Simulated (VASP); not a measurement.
# LaGa3Cu (I4mm) in VASP: single point with r2SCAN

Aim: the single point of LaGa3Cu with r2SCAN.

All numbers are computed with VASP 6.6.1; they aren't measurements. Logs are shortened: lines on timing, memory, paths and dates and some standing lists are left out, and cuts for length are marked.

## Step 1: The cell of the first run

It takes space group I4mm (No. 107, tetragonal). The conventional cell has a = 4.264 Å, b = 4.264 Å, c = 10.568 Å, α = 90.00°, β = 90.00°, γ = 90.00°. La (site symmetry 4mm) has 5 Cu at 3.24 to 4.10 Å and 13 Ga at 3.25 to 4.07 Å and 4 La at 4.26 Å within 4.3 Å. Within 3.3 Å of Cu (site symmetry 4mm) lie 5 Ga at 2.40 to 2.57 Å and 4 La at 3.24 Å. Ga (site symmetry 2mm) has 2 Cu at 2.57 Å and 6 Ga at 2.58 to 3.01 Å and 4 La at 3.38 to 3.41 Å within 3.5 Å. Ga (site symmetry 4mm) has 1 Cu at 2.40 Å and 4 Ga at 2.58 Å and 4 La at 3.25 Å within 3.3 Å.

## Step 2: Single point, r2SCAN

Input file POSCAR:

```
LaGa3Cu
1.0
    0.0000000000      4.2636840000      0.0000000000
    4.2636840000      0.0000000000      0.0000000000
    2.1318420000      2.1318420000     -5.2839950000
La Cu Ga
1 1 3
Direct
    0.1276000000      0.1276000000      0.7448000000
    0.5153000000      0.5153000000      0.9694000000
    0.8795800000      0.3795800000      0.2408400000
    0.3795800000      0.8795800000      0.2408400000
    0.7422000000      0.7422000000      0.5156000000
```

Input file INCAR.step1:

```
PREC = Accurate ; ENCUT = 900
ISMEAR = -1 ; SIGMA = 0.1231
LREAL = F ; LASPH = T
NELM = 200 ; NBANDS = 42
GGA = PE ; ALGO = Normal
EDIFF = 1E-5 ; LWAVE = T
LCHARG = F ; GGA_COMPAT = F
LMAXMIX = 6
```

Input file INCAR.step2:

```
PREC = Accurate ; ENCUT = 900
EDIFF = 1E-6 ; ISMEAR = -1
SIGMA = 0.1231 ; LREAL = F
LASPH = T ; NELM = 200
ALGO = Normal ; ISIF = 2
LWAVE = F ; LCHARG = F
METAGGA = R2SCAN ; LMIXTAU = T
NBANDS = 42 ; ISTART = 1
GGA_COMPAT = F ; LMAXMIX = 6
```

Input file KPOINTS:

```
Automatic mesh
0
Gamma
  5 5 5
```

Potentials or basis: VASP PAW PBE potentials, release 64 (La, Cu_sv_GW, Ga_d).

On the command line:

```bash
cat potpaw_PBE.64/La/POTCAR potpaw_PBE.64/Cu_sv_GW/POTCAR potpaw_PBE.64/Ga_d/POTCAR > POTCAR
cp INCAR.step1 INCAR
mpirun -np 1 vasp_std > vasp.out
cp INCAR.step2 INCAR
mpirun -np 1 vasp_std > vasp.out
```

OUTCAR:

```text
PREC = Accurate
   ENCUT = 900
   EDIFF = 1E-6
   ISMEAR = -1
   LREAL = F
   LASPH = T
   NELM = 200
   ISIF = 2
   METAGGA = R2SCAN
   ISTART = 1

 ion  position               nearest neighbor table
   1  0.128  0.128  0.745-   5 3.25   5 3.25   5 3.25   5 3.25
   2  0.515  0.515  0.969-   5 2.40   4 2.57   3 2.57   4 2.57   3 2.57
   3  0.880  0.380  0.241-   2 2.57   2 2.57   5 2.58   5 2.58
   4  0.380  0.880  0.241-   2 2.57   2 2.57   5 2.58   5 2.58
   5  0.742  0.742  0.516-   2 2.40   3 2.58   4 2.58   3 2.58   4 2.58   1 3.25   1 3.25   1 3.25
                             1 3.25

  LATTYP: Found a body centered tetragonal cell.
 ALAT       =     4.2636840000
 C/A-ratio  =     2.4786053563

  Lattice vectors:

 A1 = (  -2.1318420000,   2.1318420000,   5.2839950000)
 A2 = (   2.1318420000,  -2.1318420000,   5.2839950000)
 A3 = (   2.1318420000,   2.1318420000,  -5.2839950000)

Analysis of symmetry for initial positions (statically):
=====================================================================
 Subroutine PRICEL returns:
 Original cell was already a primitive cell.

 Routine SETGRP: Setting up the symmetry group for a
 body centered tetragonal supercell.

 Subroutine GETGRP returns: Found  8 space group operations
 (whereof  8 operations were pure point group operations)
 out of a pool of 16 trial point group operations.

The static configuration has the point symmetry C_4v.

Analysis of symmetry for dynamics (positions and initial velocities):
=====================================================================
 Subroutine PRICEL returns:
 Original cell was already a primitive cell.

 Routine SETGRP: Setting up the symmetry group for a
 body centered tetragonal supercell.

 Subroutine GETGRP returns: Found  8 space group operations
 (whereof  8 operations were pure point group operations)
 out of a pool of 16 trial point group operations.

The dynamic configuration has the point symmetry C_4v.

 Subroutine INISYM returns: Found  8 space group operations
 (whereof  8 operations are pure point group operations),
 and found     1 'primitive' translations

[... 87 lines left out ...]
   ISPIN  =      1    spin polarized calculation?
   LNONCOLLINEAR =      F non collinear calculations
   LSORBIT =      F    spin-orbit coupling
   LASPH  =      T    aspherical Exc in radial PAW
   ENCUT  =  900.0 eV  66.15 Ry    8.13 a.u.  10.43 10.43 14.88*2*pi/ulx,y,z
   NELM   =    200;   NELMIN=  2; NELMDL=  0     # of ELM steps
   EDIFF  = 0.1E-05   stopping-criterion for ELM
   LREAL  =      F    real-space projection
   EDIFFG = 0.1E-04   stopping-criterion for IOM
   NSW    =      0    number of steps for IOM
   IBRION =     -1    ionic relax: 0-MD 1-quasi-New 2-CG
   NFREE  =      0    steps in history (QN), initial steepest desc. (CG)
   ISIF   =      2    stress and relaxation
   ISYM   =      2    0-nonsym 1-usesym 2-fastsym
   POTIM  = 0.5000    time-step for ionic-motion
   TEBEG  =    0.0;   TEEND  =   0.0 temperature during run
   PSTRESS=    0.0 pullay stress
   NELECT =      69.0000    total number of electrons
   NUPDOWN=      -1.0000    fix difference up-down
   EMIN   =  10.00;   EMAX   =-10.00  energy-range for DOS
   EFERMI =   0.00;   METHOD = LEGACY
   ISMEAR =    -1;   SIGMA  =   0.12  broadening in eV -4-tet -1-fermi 0-gaus
   EFERMI_NEDOS =   21; number of points for ismear=-14 and -15
   IALGO  =     38    algorithm
   IMIX   =      4    mixing-type and parameters
     AMIX     =   0.40;   BMIX     =  1.00
     AMIX_MAG =   1.60;   BMIX_MAG =  1.00
  volume/ion in A,a.u.               =      19.21       129.65
  Fermi-wavevector in a.u.,A,eV,Ry     =   1.466157  2.770634 29.247294  2.149615
  Thomas-Fermi vector in A             =   2.581928
   LORBIT       =      0    0 simple, 1 ext, 2 COOP (PROOUT), +10 PAW based schemes
   METAGGA = R2SCAN    functional components
   LHFCALC =     F    Hartree Fock is set to
   AEXX    =    0.0000 exact exchange contribution
   IVDW    =     0    specifies the selected vdW correction
   LEPSILON=     F    determine dielectric tensor
   LRPA    =     F    only Hartree local field effects (RPA)
 non-spin polarized calculation
  energy-cutoff  :      900.00
  volume of cell :       96.06
 maximum number of plane-waves:      5918
 NGX is ok and might be reduce to    42
   NGX = 21   NGY = 21   NGZ = 29

 number of electron      69.0000005 magnetization

 Free energy of the ion-electron system (eV)
  ---------------------------------------------------
  ext. energy  EPLUGINS =         0.00000000
  ---------------------------------------------------
  free energy    TOTEN  =       -77.98730466 eV

  energy without entropy =      -77.91305678  energy(sigma->0) =      -77.95018072

 E-fermi :   7.2499     XC(G=0): -12.1825

 val. band max:        7.2461299961   @ k =   0.2000   0.2000  -0.0000
 cond. band min:       7.4292861339   @ k =   0.0000   0.0000   0.0000
 fundamental gap:      0.1831561378
 Fermi energy:         7.2499133221

 k-point     1 :       0.0000    0.0000    0.0000
  band No.  band energies     occupation
      1    -109.4948      2.00000
      2     -65.3398      2.00000
      3     -65.3060      2.00000
      4     -65.3060      2.00000
      5     -26.5572      2.00000
      6     -10.0163      2.00000
[... 799 lines left out ...]
     41       9.6737      0.00000
     42       9.7461      0.00000

------------------------ aborting loop because EDIFF is reached ----------------------------------------

  FORCE on cell =-STRESS in cart. coord.  units (eV):
  Direction    XX          YY          ZZ          XY          YZ          ZX
  --------------------------------------------------------------------------------------
  -------------------------------------------------------------------------------------
  Total       -0.4366498     -0.4366498     -0.4397121      0.0000000      0.0000000      0.0000000
  in kB       -7.2830187     -7.2830187     -7.3340965      0.0000000      0.0000000      0.0000000
  external PRESSURE =      -7.3000446 kB  Pullay stress =       0.0000000 kB

 VOLUME and BASIS-vectors are now :
 -----------------------------------------------------------------------------
  energy-cutoff  :      900.00
  volume of cell :       96.06
      direct lattice vectors                 reciprocal lattice vectors
     0.000000000  4.263684000  0.000000000     0.000000000  0.234538957  0.094625373
     4.263684000  0.000000000  0.000000000     0.234538957  0.000000000  0.094625373
     2.131842000  2.131842000 -5.283995000     0.000000000  0.000000000 -0.189250747

 POSITION                                       TOTAL-FORCE (eV/Angst)
 -----------------------------------------------------------------------------------
      2.13184      2.13184     -3.93552         0.000000      0.000000     -0.039583
      4.26368      4.26368     -5.12230         0.000000      0.000000     -0.691816
      2.13184      4.26368     -1.27260        -0.000000     -0.000000      0.665195
      4.26368      2.13184     -1.27260        -0.000000     -0.000000      0.665195
      4.26368      4.26368     -2.72443         0.000000      0.000000     -0.598990
 -----------------------------------------------------------------------------------
    total drift:                                0.000074      0.000074      0.005172

  FREE ENERGIE OF THE ION-ELECTRON SYSTEM (eV)
  ---------------------------------------------------
  free  energy   TOTEN  =       -77.9873046610 eV

  energy  without entropy=      -77.9130567818  energy(sigma->0) =      -77.95018072
```

OSZICAR.step1:

```text
N       E                     dE             d eps       ncg     rms          rms(c)
DAV:   1     0.120169374981E+04    0.12017E+04   -0.42068E+04  1600   0.469E+03
DAV:   2     0.219411403592E+03   -0.98228E+03   -0.93758E+03  1984   0.116E+03
DAV:   3     0.811850689367E+01   -0.21129E+03   -0.20696E+03  2292   0.543E+02
DAV:   4    -0.182577495717E+02   -0.26376E+02   -0.24173E+02  2672   0.162E+02
DAV:   5    -0.218355348534E+02   -0.35778E+01   -0.34562E+01  2936   0.448E+01    0.184E+01
DAV:   6    -0.308261890179E+02   -0.89907E+01   -0.23186E+02  2664   0.408E+02    0.202E+01
DAV:   7    -0.205461872679E+02    0.10280E+02   -0.41849E+01  2104   0.231E+02    0.901E+00
DAV:   8    -0.200883142521E+02    0.45787E+00   -0.15630E+01  2904   0.718E+01    0.224E+00
DAV:   9    -0.201455463227E+02   -0.57232E-01   -0.13743E+00  2448   0.135E+01    0.186E+00
DAV:  10    -0.201274017073E+02    0.18145E-01   -0.75635E-01  2688   0.261E+01    0.964E-01
DAV:  11    -0.201161903031E+02    0.11211E-01   -0.84157E-02  2728   0.531E+00    0.537E-01
DAV:  12    -0.201107958577E+02    0.53944E-02   -0.43261E-02  2760   0.473E+00    0.643E-02
DAV:  13    -0.201110897710E+02   -0.29391E-03   -0.39793E-03  2256   0.919E-01    0.285E-02
DAV:  14    -0.201111102624E+02   -0.20491E-04   -0.37454E-04  2816   0.421E-01    0.131E-02
DAV:  15    -0.201111228499E+02   -0.12588E-04   -0.12094E-04  2344   0.138E-01    0.112E-02
DAV:  16    -0.201111191069E+02    0.37430E-05   -0.15564E-05  1304   0.804E-02
   1 F= -.20111119E+02 E0= -.20069665E+02  d E =-.829091E-01
```

Wall time 13 min (1 thread of Intel Xeon Platinum 8559C (Emerald Rapids), shared host); peak memory 0.51 GiB.

Results:

```
Free energy            : -77.9873 eV
Pressure               : -0.7 GPa
Largest force          : 0.692 eV/Å
Band gap on the k mesh : zero (an odd number of electrons rules out a gap without spin polarisation)
```

Forces in eV/Å, atoms in the order of the input:
```
La   0.000  0.000 -0.040
Cu   0.000  0.000 -0.692
Ga   0.000  0.000  0.665
Ga   0.000  0.000  0.665
Ga   0.000  0.000 -0.599
```

Levels at points of the mesh, in eV from the Fermi level:
| k point | band 31 | band 32 | band 33 | band 34 | band 35 | band 36 | band 37 | band 38 |
| --- | --- | --- | --- | --- | --- | --- | --- | --- |
| (0.00, 0.00, 0.00) | -2.79 | -1.73 | -1.72 | -1.72 | 0.18 | 1.58 | 1.58 | 2.38 |

Caveat: the PAW data sets were made with another functional, which shifts forces and pressure a little; spin-orbit coupling is left out, which moves the levels of the heavy elements.

The gap in the log of VASP goes by the Fermi energy; the results here count the filled bands.